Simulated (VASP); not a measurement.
Computed with PBE GGA, VASP's PBE PAW potentials (set 64) (plane waves; VASP).

Input for VASP

File POSCAR:
```
MnPt3
3.910960
  1.0000000000   0.0000000000   0.0000000000
  0.0000000000   1.0000000000   0.0000000000
  0.0000000000   0.0000000000   1.0000000000
Mn Pt
1 3
Cartesian
  0.0000000000   0.0000000000   0.0000000000
  0.0000000000   0.5000000000   0.5000000000
  0.5000000000   0.0000000000   0.5000000000
  0.5000000000   0.5000000000   0.0000000000
```

### INCAR
```
SYSTEM  =  MnPt3
PREC  =  Accurate; ENCUT  =  400; LREAL  =  F
LASPH  =  T
EDIFF  =  1E-6; NELM  =  100; ALGO  =  All
LMAXMIX  =  6
ISMEAR  =  1; SIGMA  =  0.1
GGA  =  PE
ISPIN  =  2
ISIF  =  2
LWAVE  =  F; LCHARG  =  F; LORBIT  =  10
```

### KPOINTS
```
Regular mesh
0
Gamma
7 7 7
0 0 0
```

POTCAR, in this order: Mn_pv Pt (PBE.64 set). Program: vasp_std. The INCAR's line for the spin-polarised start is left out here.

The run has a spin-polarised start. Other spin orders were not tried in this run.

Problem. Estimate the energy per atom (σ→0), cell moment, pressure.

Solution. 
* **energy per atom (σ→0)**: -7.178 eV/atom
* **cell moment**: 4.29 μB
* **pressure**: 2.11 GPa

### OSZICAR
```
...
CGA:  16    -0.287124633927E+02   -0.75696E-04   -0.75722E-04   540   0.198E-03  -0.136E-05
CGA:  17    -0.287125175389E+02   -0.54146E-04   -0.54353E-04   540   0.525E-04  -0.343E-05
CGA:  18    -0.287125376684E+02   -0.20130E-04   -0.20835E-04   540   0.463E-04  -0.382E-05
CGA:  19    -0.287125449860E+02   -0.73176E-05   -0.73777E-05   540   0.105E-04   0.836E-06
CGA:  20    -0.287125485144E+02   -0.35284E-05   -0.34610E-05   540   0.241E-05   0.734E-06
SDA:  21    -0.287125497435E+02   -0.12291E-05   -0.15973E-05   540   0.277E-05  -0.974E-06
CGA:  22    -0.287125500653E+02   -0.32181E-06   -0.37893E-06   540   0.804E-06   0.409E-06
   1 F= -.28712550E+02 E0= -.28712689E+02  d E =0.416316E-03  mag=     4.2920
```

The structure comes from a computed database's MnPt3 entry (Pm-3m); how it stands against other phases isn't given here. The cell was not relaxed at this level. The run is one of a series of settings (ALGO = All against the base run), some of them coarse on purpose.
